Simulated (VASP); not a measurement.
# A VASP study of Ti3Sn (LDA): structure first, properties next, part 3 of 5

What structure does Ti3Sn take at this level, and what are its properties? The start is a computed cell from the Materials Project.

VASP 6.6.1; LDA; plane waves and PAW (Ti_sv, Sn_d).

Still holding for the runs below: The k-mesh is coarse for a metal.

So far. Step 2 (Full relaxation (LDA)): It ends with a largest force of 0.008 eV/Å and a pressure of 0.03 GPa. Step 3 (Second relaxation): It ends with a largest force of 0.010 eV/Å and a pressure of 0.03 GPa. The volume moved by only 0.07 %, so the volume is settled. The relaxed cell has a, b, c = 5.617, 10.278, 4.638 Å (conventional setting).

### 4. Single point with fields (LDA)

The relaxed cell gets a fresh self-consistent run, on a basis set for its own volume, to fix the density and to check the remaining stress.

File INCAR:

```
SYSTEM = Ti3Sn
PREC = Accurate
ENCUT = 400
EDIFF = 1E-06
NELM = 100
ISMEAR = 1
SIGMA = 0.2
LREAL = .FALSE.
ALGO = Normal
GGA = CA
NBANDS = 62
LASPH = .TRUE.
LORBIT = 11
LWAVE = .FALSE.
LCHARG = .TRUE.
ISIF = 2
LELF = .TRUE.
LVHAR = .TRUE.
```

File POSCAR:

```
Ti3Sn
1.0
    2.8082767852     -5.1390857707      0.0000000000
    2.8082767852      5.1390857707      0.0000000000
    0.0000000000      0.0000000000      4.6382701883
Ti Sn
6 2
Direct
    0.1777380359      0.8222619641      0.7500000000
    0.8222619641      0.1777380359      0.2500000000
    0.1675747666      0.3129631772      0.7500000000
    0.3129631772      0.1675747666      0.2500000000
    0.8324252334      0.6870368228      0.2500000000
    0.6870368228      0.8324252334      0.7500000000
    0.6674000079      0.3325999921      0.7500000000
    0.3325999921      0.6674000079      0.2500000000
```

File KPOINTS:

```
Automatic mesh
0
Gamma
5 5 5
0 0 0
```

The projector-augmented-wave data sets are Ti_sv and Sn_d (LDA family, release 64).

Command:

```
$ mpirun -np 4 vasp_std
```

Output:

```text
[banner, memory and clock lines left out]
running    4 mpi-ranks, on    1 nodes
 distrk:  each k-point on    4 cores,    1 groups
 distr:  one band on    1 cores,    4 groups

 POSCAR found type information on POSCAR TiSn
 POSCAR found :  2 types and       8 ions
 LDA part: xc-table for (Slater(with rela. corr.)+CA(PZ))
 , standard interpolation
|                                                                             |
|           W    W    AA    RRRRR   N    N  II  N    N   GGGG   !!!           |
|           W    W   A  A   R    R  NN   N  II  NN   N  G    G  !!!           |
|           W    W  A    A  R    R  N N  N  II  N N  N  G       !!!           |
|           W WW W  AAAAAA  RRRRR   N  N N  II  N  N N  G  GGG   !            |
|           WW  WW  A    A  R   R   N   NN  II  N   NN  G    G                |
|           W    W  A    A  R    R  N    N  II  N    N   GGGG   !!!           |
|                                                                             |
|     The number of bands has been changed from the values supplied in        |
|     The orbitals not found in the WAVECAR file will be initialized with     |
|     random numbers, which is usually adequate. For correlated               |
|     calculations, however, you should redo the groundstate calculation.     |
|     I found NBANDS = 62. Now, NBANDS = 64.                                  |
|                                                                             |

 POSCAR, INCAR and KPOINTS ok, starting setup
 FFT: planning ... GRIDC
 FFT: planning ... GRID_SOFT
 FFT: planning ... GRID
 WAVECAR not read
 entering main loop
       N       E                     dE             d eps       ncg     rms          rms(c)
DAV:   1     0.127231357162E+04    0.12723E+04   -0.41494E+04  3504   0.193E+03
DAV:   2     0.139704781123E+03   -0.11326E+04   -0.11069E+04  3456   0.599E+02
DAV:   3    -0.413039093077E+02   -0.18101E+03   -0.17439E+03  4232   0.211E+02
DAV:   4    -0.679417184826E+02   -0.26638E+02   -0.26017E+02  5072   0.687E+01
DAV:   5    -0.698296681135E+02   -0.18879E+01   -0.18824E+01  5384   0.163E+01    0.225E+01
DAV:   6    -0.632512662959E+02    0.65784E+01   -0.30588E+01  4592   0.302E+01    0.562E+00
DAV:   7    -0.633286201064E+02   -0.77354E-01   -0.40365E+00  4888   0.127E+01    0.498E+00
DAV:   8    -0.631915090480E+02    0.13711E+00   -0.12798E+00  4920   0.696E+00    0.349E+00
DAV:   9    -0.631694682603E+02    0.22041E-01   -0.41813E-01  4776   0.437E+00    0.109E+00
DAV:  10    -0.631697316261E+02   -0.26337E-03   -0.87533E-02  4480   0.222E+00    0.350E-01
DAV:  11    -0.631708034495E+02   -0.10718E-02   -0.16650E-02  4624   0.853E-01    0.910E-02
DAV:  12    -0.631710643510E+02   -0.26090E-03   -0.12965E-03  5432   0.219E-01    0.330E-02
DAV:  13    -0.631710458573E+02    0.18494E-04   -0.13594E-04  4880   0.683E-02    0.175E-02
DAV:  14    -0.631710467771E+02   -0.91980E-06   -0.22223E-05  4512   0.288E-02    0.486E-03
DAV:  15    -0.631710465441E+02    0.23295E-06   -0.69567E-06  3776   0.164E-02
   1 F= -.63171047E+02 E0= -.63177347E+02  d E =0.189011E-01
```

Run time: 23 s. Hardware: 4 MPI ranks of AMD EPYC 9R45, shared host; peak memory 0.56 GiB; 88 s of CPU time.

Parts of OUTCAR (step 4):

```text
  LATTYP: Found a base centered orthorhombic cell.
 ALAT       =     5.6165535704
 B/A-ratio  =     1.8299783689
 C/A-ratio  =     0.8258214099

 Found     27 irreducible k-points:

   k-points           NKPTS =     27   k-points in BZ     NKDIM =     27   number of bands    NBANDS=     64

   NELECT =     100.0000    total number of electrons

 E-fermi :   9.9376

 k-point     1 :       0.0000    0.0000    0.0000
  band No.  band energies     occupation
    ...
     46       8.6709      2.00000
     47       8.9155      2.00000
     48       8.9176      2.00000
     49       9.3236      2.00013
     50       9.5581      2.02193
     51      10.0667      0.12155
     52      10.2829     -0.03485
     53      10.4023     -0.00491
     54      10.8154     -0.00000
     55      10.9628     -0.00000
    ...

 k-point     2 :       0.2000    0.0000    0.0000
  band No.  band energies     occupation
    ...
     46       8.7978      2.00000
     47       8.8820      2.00000
     48       9.2000      2.00000
     49       9.5122      2.01039
     50       9.5404      2.01672
     51      10.3298     -0.01811
     52      10.3413     -0.01507
     53      10.3993     -0.00522
     54      10.7185     -0.00000
     55      10.9400     -0.00000
    ...

  Total       -0.0085295      0.0051069      0.0349995      0.0000000      0.0000000      0.0000000
  in kB       -0.1020758      0.0611166      0.4188523      0.0000000      0.0000000      0.0000000
  external PRESSURE =       0.1259644 kB  Pullay stress =       0.0000000 kB

  energy-cutoff  :      400.00
  volume of cell :      133.88
      direct lattice vectors                 reciprocal lattice vectors
     2.808276785 -5.139085771  0.000000000     0.178045128 -0.097293570  0.000000000
     2.808276785  5.139085771  0.000000000     0.178045128  0.097293570  0.000000000
     0.000000000  0.000000000  4.638270188     0.000000000  0.000000000  0.215597617

 POSITION                                       TOTAL-FORCE (eV/Angst)
 -----------------------------------------------------------------------------------
      2.80828      3.31226      3.47870         0.000000      0.003877      0.000000
      2.80828     -3.31226      1.15957         0.000000     -0.003877     -0.000000
      1.34948      0.74716      3.47870         0.009339      0.002455     -0.000000
      1.34948     -0.74716      1.15957         0.009339     -0.002455     -0.000000
      4.26707     -0.74716      1.15957        -0.009339     -0.002455     -0.000000
      4.26707      0.74716      3.47870        -0.009339      0.002455      0.000000
      2.80828     -1.72057      3.47870         0.000000     -0.005633     -0.000000
      2.80828      1.72057      1.15957         0.000000      0.005633     -0.000000
 -----------------------------------------------------------------------------------
    total drift:                               -0.000000     -0.000000      0.000000

  FREE ENERGIE OF THE ION-ELECTRON SYSTEM (eV)
  ---------------------------------------------------
  free  energy   TOTEN  =       -63.1710465441 eV

  energy  without entropy=      -63.1899476644  energy(sigma->0) =      -63.17734692

[... 7 parts as in an earlier step ...]

[... 5 further parts left out ...]
```

Numbers from this step:

```
SCF cycles              : 15
bands                   : 64
free energy (TOTEN)     : -63.1710 eV
energy at zero smearing : -63.1773 eV
Fermi energy            : 9.938 eV
pressure                : 0.01260 GPa
```

Valence electrons inside each PAW sphere by angular momentum. Sphere charges, by row:

| atom | s (e) | p (e) | d (e) | tot (e) |
| --- | --- | --- | --- | --- |
| Ti1 | 2.212 | 6.137 | 1.99 | 10.34 |
| Ti2 | 2.212 | 6.137 | 1.99 | 10.34 |
| Ti3 | 2.224 | 6.121 | 2.015 | 10.36 |
| Ti4 | 2.224 | 6.121 | 2.015 | 10.36 |
| Ti5 | 2.224 | 6.121 | 2.015 | 10.36 |
| Ti6 | 2.224 | 6.121 | 2.015 | 10.36 |
| Sn7 | 1.121 | 1.519 | 10.03 | 12.67 |
| Sn8 | 1.121 | 1.519 | 10.03 | 12.67 |

Electrostatic potential energy in the ab plane of the conventional cell at fractional z = 0.250, with atoms of Ti and Sn within 0.2 Å of it. With pseudopotentials it is smooth inside the atoms' cores, unlike the true potential.

Ten even steps from '_' (-81 eV) to '@' (0 eV), each cell a mean:
```
@@@@@@@@@@@@@@@@@@@@@@@@@@@@@@@@
@@@@@@@@@@@@@@%%##%%@@@@@@@@@@@@
++**%%@@@@%%++::..--##@@@@@@##++
::--##@@@@##::______++@@@@%%++::
::--**@@@@##::______++@@@@%%==::
==**%%@@@@@@##==--++%%@@@@@@##++
%%@@@@@@@@@@@@@@@@@@@@@@@@@@@@@@
@@@@@@@@@@@@@@@@@@@@@@@@@@@@@@@@
@@@@%%**++**%%@@@@@@##++++##@@@@
@@@@++::::--**@@@@%%==::::==##@@
@@%%++::::--**@@@@%%==::::--##@@
@@@@##++==++%%@@@@@@##====**%%@@
@@@@@@@@@@@@@@@@@@@@@@@@@@@@@@@@
##%%@@@@@@@@@@@@@@@@@@@@@@@@@@%%
..--##@@@@@@##++++**%%@@@@%%++::
____++@@@@%%++::::--##@@@@##::__
____++@@@@%%==::::--**@@@@##::__
--++%%@@@@@@##++==**%%@@@@@@##==
@@@@@@@@@@@@@@@@%%@@@@@@@@@@@@@@
@@@@@@@@@@@@@@@@@@@@@@@@@@@@@@@@
@@@@##++++##@@@@@@@@%%**++**%%@@
@@%%==::::==##@@@@@@++::::--**@@
@@%%==::::--##@@@@%%++::::--**@@
@@@@##====**%%@@@@@@##++==++%%@@
```
Columns run along a (5.6 Å; values clipped at the 3rd and 97th percentile), rows up along b (10.3 Å), edges of the conventional cell, whose origin can differ from the input's. Atoms in or near the plane, at fractional coordinates: Ti at (0.00, 0.82), Ti at (0.50, 0.32), Ti at (0.24, 0.07), Ti at (0.74, 0.57), Ti at (0.26, 0.57), Ti at (0.76, 0.07), Sn at (0.00, 0.33), Sn at (0.50, 0.83).

Valence density in the ab plane of the conventional cell at fractional z = 0.250, with atoms of Ti and Sn within 0.2 Å of it. It is the smooth field of the valence electrons, not physical close to the nuclei.

Ten even steps from '_' (0 e/Å³) to '@' (11 e/Å³), each cell a mean:
```
________________________________
________________________________
::__________..::--..__________..
@@==________::##@@==..______::##
@@==________::**##==________::##
::..__________....____________::
________________________________
________________________________
______..::..__________..::______
____..**@@++..______::##%%--____
____..**@@++..______--%%@@--____
______..::..__________::::..____
________________________________
________________________________
--..__________..::__________..::
@@==..______::##@@==________::##
##==________::##@@==________::**
..____________::::..__________..
________________________________
________________________________
______..::____________..::..____
____::##%%--________..**@@++..__
____--%%@@--________..**@@++..__
______::::..__________..::..____
```
Columns run along a (5.6 Å), rows up along b (10.3 Å), edges of the conventional cell, whose origin can differ from the input's. Atoms in or near the plane, at fractional coordinates: Ti at (0.00, 0.82), Ti at (0.50, 0.32), Ti at (0.24, 0.07), Ti at (0.74, 0.57), Ti at (0.26, 0.57), Ti at (0.76, 0.07), Sn at (0.00, 0.33), Sn at (0.50, 0.83).

ELF in the ab plane of the conventional cell at fractional z = 0.250, with atoms of Ti and Sn within 0.2 Å of it. It is the smooth field of the valence electrons, not physical close to the nuclei.

Ten even steps from '_' (0.09) to '@' (0.92), each cell a mean:
```
::........__..----::..__........
__..::--==----------------::..__
--::..::====--::..::======....--
@@**::..--==::______--==::__==%%
@@##::__--==::____..----..__==@@
==--....--------::------::__::==
........::----======--::........
==--....____..====::______..::==
++::::--==::__::--....--==::..==
--..--%%@@##::......++@@@@++::::
....==%%@@##::____..++@@@@**::..
::__..--++--..__..__::====::__..
--::..__........::........__..--
----------::..____..::--==------
..::======....----::..::====--::
____--==::__==%%@@**::..--==::__
__..----..__==@@@@##::__--==::__
::------::__::====--....--------
====--::................::----==
==::______..::====--....____..==
--....--==::..==++::::--==::__::
....++@@@@++::::--..--%%@@##::..
__..++@@@@**::......==%%@@##::__
..__::====::__..::__..--++--..__
```
Columns run along a (5.6 Å), rows up along b (10.3 Å), edges of the conventional cell, whose origin can differ from the input's. Atoms in or near the plane, at fractional coordinates: Ti at (0.00, 0.82), Ti at (0.50, 0.32), Ti at (0.24, 0.07), Ti at (0.74, 0.57), Ti at (0.26, 0.57), Ti at (0.76, 0.07), Sn at (0.00, 0.33), Sn at (0.50, 0.83).

In this run the pressure is 0.01 GPa, small enough to go on.

(Continued in part 4 of 5.)

[Lines on the potential files, build, host, timing and source positions are cut from VASP's logs without a mark.]

[Logs are printed without paths, hosts, clocks, repeated set-up lines and the standing remarks that a program may print on its own settings, such as how far it seeks lower states.]

[Hosts, paths, dates, database ids (printed as entryN), source tags and the programs' standing remarks are cut or masked in the printed files.]

[A measured line is paired with the nearest computed mode of its activity, which favours agreement.]

[In band tables of VASP the shares of atoms and orbitals are scaled to a sum of 1 inside the atoms' spheres.]
